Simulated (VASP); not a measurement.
These are PBEsol GGA, VASP's PBE PAW potentials (set 64) (plane waves; VASP 6.6.1) values and carry that method's errors.

VASP input:

### INCAR
```
! general
SYSTEM =TiO2
PREC   =Accurate
ENCUT  =620
LREAL  =.FALSE.   ! projection in real space or not
LASPH  =.TRUE.   ! aspherical one-centre terms

! electronic loop
EDIFF  =1E-6   ! SCF stop (eV)
NELM   =100   ! most electronic steps
ALGO   =Normal
LMAXMIX=4

! smearing
ISMEAR =0
SIGMA  =0.05   ! width (eV)

! functional
GGA    =PS   ! PBEsol

! ions
IBRION =2   ! conjugate gradients
NSW    =40
ISIF   =4   ! ions and shape, fixed volume
EDIFFG =-0.005

! output
LWAVE  =.FALSE.
LCHARG =.FALSE.
```

KPOINTS:
```
Regular mesh
0
Gamma
  9 9 9
```

### POSCAR
```
TiO2
1
   -1.9070842553     1.9070842553     4.8129872587
    1.9070842553    -1.9070842553     4.8129872587
    1.9070842553     1.9070842553    -4.8129872587
Ti O
2 4
Direct
  0.7500000000   0.2500000000   0.5000000000
  0.0000000000   0.0000000000   0.0000000000
  0.5419572369   0.0419572369   0.5000000000
  0.7919572369   0.7919572369   0.0000000000
  0.2080427631   0.2080427631   0.0000000000
  0.9580427631   0.4580427631   0.5000000000
```

POTCAR, in this order: Ti_sv O (PBE.64 set). Program: vasp_std.

What VASP printed:

File OSZICAR:
```
       N       E                     dE             d eps       ncg     rms          rms(c)
DAV:   1     0.723679849180E+03    0.72368E+03   -0.27661E+04  4200   0.223E+03
DAV:   2     0.667420741107E+02   -0.65694E+03   -0.63716E+03  4348   0.613E+02
DAV:   3    -0.662972598284E+02   -0.13304E+03   -0.12849E+03  6596   0.227E+02
DAV:   4    -0.724523549910E+02   -0.61551E+01   -0.61485E+01  5896   0.541E+01
DAV:   5    -0.727122398620E+02   -0.25988E+00   -0.25981E+00  6076   0.913E+00    0.319E+01
DAV:   6    -0.568520090815E+02    0.15860E+02   -0.11490E+02  5460   0.102E+02    0.123E+01
DAV:   7    -0.563272548932E+02    0.52475E+00   -0.17062E+01  5500   0.323E+01    0.791E+00
DAV:   8    -0.563744154577E+02   -0.47161E-01   -0.43266E+00  5448   0.197E+01    0.420E+00
DAV:   9    -0.561854342725E+02    0.18898E+00   -0.18446E+00  5640   0.121E+01    0.118E+00
DAV:  10    -0.561930261152E+02   -0.75918E-02   -0.12705E-01  5200   0.270E+00    0.322E-01
DAV:  11    -0.561915097721E+02    0.15163E-02   -0.12817E-02  5024   0.756E-01    0.643E-02
DAV:  12    -0.561916973582E+02   -0.18759E-03   -0.11647E-03  6192   0.310E-01    0.106E-01
DAV:  13    -0.561916012250E+02    0.96133E-04   -0.60797E-04  5868   0.209E-01    0.121E-02
DAV:  14    -0.561916051277E+02   -0.39027E-05   -0.23844E-05  5476   0.399E-02    0.528E-03
DAV:  15    -0.561916052086E+02   -0.80895E-07   -0.83963E-07  3004   0.790E-03
   1 F= -.56191605E+02 E0= -.56191605E+02  d E =-.561916E+02
       N       E                     dE             d eps       ncg     rms          rms(c)
DAV:   1    -0.561934422638E+02   -0.18371E-02   -0.17209E+00  4264   0.821E+00    0.196E-01
DAV:   2    -0.561959399842E+02   -0.24977E-02   -0.29668E-02  4796   0.122E+00    0.147E-01
DAV:   3    -0.561957261772E+02    0.21381E-03   -0.96657E-04  5868   0.214E-01    0.948E-02
DAV:   4    -0.561956031661E+02    0.12301E-03   -0.56299E-04  4796   0.203E-01    0.147E-02
DAV:   5    -0.561956070245E+02   -0.38584E-05   -0.11637E-04  4640   0.904E-02    0.108E-02
DAV:   6    -0.561956069453E+02    0.79230E-07   -0.38552E-06  4448   0.157E-02
   2 F= -.56195607E+02 E0= -.56195607E+02  d E =-.400174E-02
       N       E                     dE             d eps       ncg     rms          rms(c)
DAV:   1    -0.561956354483E+02   -0.28424E-04   -0.23221E-01  4248   0.302E+00    0.733E-02
DAV:   2    -0.561959768223E+02   -0.34137E-03   -0.40463E-03  4828   0.451E-01    0.542E-02
DAV:   3    -0.561959480958E+02    0.28727E-04   -0.13075E-04  5880   0.811E-02    0.360E-02
DAV:   4    -0.561959307876E+02    0.17308E-04   -0.75953E-05  4800   0.740E-02    0.613E-03
DAV:   5    -0.561959314945E+02   -0.70695E-06   -0.15690E-05  4552   0.308E-02    0.439E-03
DAV:   6    -0.561959313660E+02    0.12850E-06   -0.56102E-07  2512   0.726E-03
   3 F= -.56195931E+02 E0= -.56195931E+02  d E =-.432616E-02
       N       E                     dE             d eps       ncg     rms          rms(c)
DAV:   1    -0.562040596036E+02   -0.81281E-02   -0.10834E+00  4200   0.940E+00    0.608E-01
DAV:   2    -0.562015195973E+02    0.25400E-02   -0.45969E-02  4740   0.181E+00    0.345E-01
DAV:   3    -0.561988698447E+02    0.26498E-02   -0.57328E-03  5064   0.753E-01    0.450E-02
DAV:   4    -0.561989134704E+02   -0.43626E-04   -0.88025E-04  5216   0.270E-01    0.316E-02
DAV:   5    -0.561989062906E+02    0.71798E-05   -0.58261E-05  5588   0.687E-02    0.136E-02
DAV:   6    -0.561989063453E+02   -0.54644E-07   -0.57881E-06  4144   0.253E-02
   4 F= -.56198906E+02 E0= -.56198906E+02  d E =-.297498E-02
       N       E                     dE             d eps       ncg     rms          rms(c)
DAV:   1    -0.562313147608E+02   -0.32408E-01   -0.64580E+00  4200   0.229E+01    0.148E+00
DAV:   2    -0.562164242306E+02    0.14891E-01   -0.27434E-01  4724   0.430E+00    0.841E-01
DAV:   3    -0.562010522283E+02    0.15372E-01   -0.36816E-02  5100   0.187E+00    0.166E-01
DAV:   4    -0.562009574233E+02    0.94805E-04   -0.64460E-03  5332   0.719E-01    0.746E-02
DAV:   5    -0.562009354966E+02    0.21927E-04   -0.27316E-04  5480   0.152E-01    0.338E-02
DAV:   6    -0.562009361264E+02   -0.62978E-06   -0.46330E-05  6184   0.627E-02    0.794E-03
DAV:   7    -0.562009375326E+02   -0.14062E-05   -0.51059E-06  4652   0.185E-02    0.291E-03
DAV:   8    -0.562009376071E+02   -0.74526E-07   -0.33353E-07  2652   0.523E-03
   5 F= -.56200938E+02 E0= -.56200938E+02  d E =-.500624E-02
       N       E                     dE             d eps       ncg     rms          rms(c)
DAV:   1    -0.562025658194E+02   -0.16283E-02   -0.31475E-01  4208   0.506E+00    0.326E-01
DAV:   2    -0.562018607735E+02    0.70505E-03   -0.13239E-02  4724   0.971E-01    0.185E-01
DAV:   3    -0.562011026482E+02    0.75813E-03   -0.16101E-03  5008   0.399E-01    0.210E-02
DAV:   4    -0.562011166814E+02   -0.14033E-04   -0.19652E-04  4988   0.125E-01    0.120E-02
DAV:   5    -0.562011167064E+02   -0.25077E-07   -0.86124E-06  5636   0.257E-02
   6 F= -.56201117E+02 E0= -.56201117E+02  d E =-.518534E-02
```

### OUTCAR
```
------------------------ aborting loop because EDIFF is reached ----------------------------------------
  FORCE on cell =-STRESS in cart. coord.  units (eV):
  Direction    XX          YY          ZZ          XY          YZ          ZX
  --------------------------------------------------------------------------------------
  Total       -2.2280221     -2.2280221     -2.2100729      0.0000000      0.0000000      0.0000000
  in kB      -50.9818524    -50.9818524    -50.5711363      0.0000000      0.0000000      0.0000000
  external PRESSURE =     -50.8449470 kB  Pullay stress =       0.0000000 kB
  volume of cell :       70.02
      direct lattice vectors                 reciprocal lattice vectors
    -1.895151900  1.895151900  4.873785628     0.000000000  0.263831095  0.102589658
     1.895151900 -1.895151900  4.873785628     0.263831095  0.000000000  0.102589658
     1.895151900  1.895151900 -4.873785628     0.263831095  0.263831095  0.000000000
 POSITION                                       TOTAL-FORCE (eV/Angst)
 -----------------------------------------------------------------------------------
     -0.00000      1.89515      2.43689         0.000000      0.000000     -0.000000
      0.00000      0.00000      0.00000         0.000000      0.000000     -0.000000
      0.00000      1.89515      0.43644        -0.000000      0.000000     -0.003437
      0.00000      0.00000      7.74712         0.000000     -0.000000     -0.003437
      0.00000      0.00000      2.00046         0.000000     -0.000000      0.003437
      0.00000      1.89515      4.43735        -0.000000      0.000000      0.003437
 -----------------------------------------------------------------------------------
    total drift:                                0.000000      0.000000     -0.000000
  FREE ENERGIE OF THE ION-ELECTRON SYSTEM (eV)
  ---------------------------------------------------
  free  energy   TOTEN  =       -56.2011167064 eV

  energy  without entropy=      -56.2011167064  energy(sigma->0) =      -56.20111671

 reached required accuracy - stopping structural energy minimisation
```
(Selected blocks of OUTCAR.)

File CONTCAR:
```
TiO2
   1.00000000000000
    -1.8951518997464494    1.8951518997464494    4.8737856284986165
     1.8951518997464494   -1.8951518997464494    4.8737856284986165
     1.8951518997464494    1.8951518997464494   -4.8737856284986165
  Ti              O
     2     4
Direct
     0.7500000000000000    0.2500000000000000    0.5000000000000000
     0.0000000000000000    0.0000000000000000    0.0000000000000000
     0.5447739791544840    0.0447739791544840    0.5000000000000000
     0.7947739791544840    0.7947739791544840    0.0000000000000000
     0.2052260208455160    0.2052260208455160    0.0000000000000000
     0.9552260208455160    0.4552260208455159    0.5000000000000000
```

The compound is TiO2 in the anatase structure, one of several forms; rutile is the usual stable one. This cell is one point of a volume scan, at 1.03 of the reference volume. Symmetry was kept, so distortions that lower it aren't found.
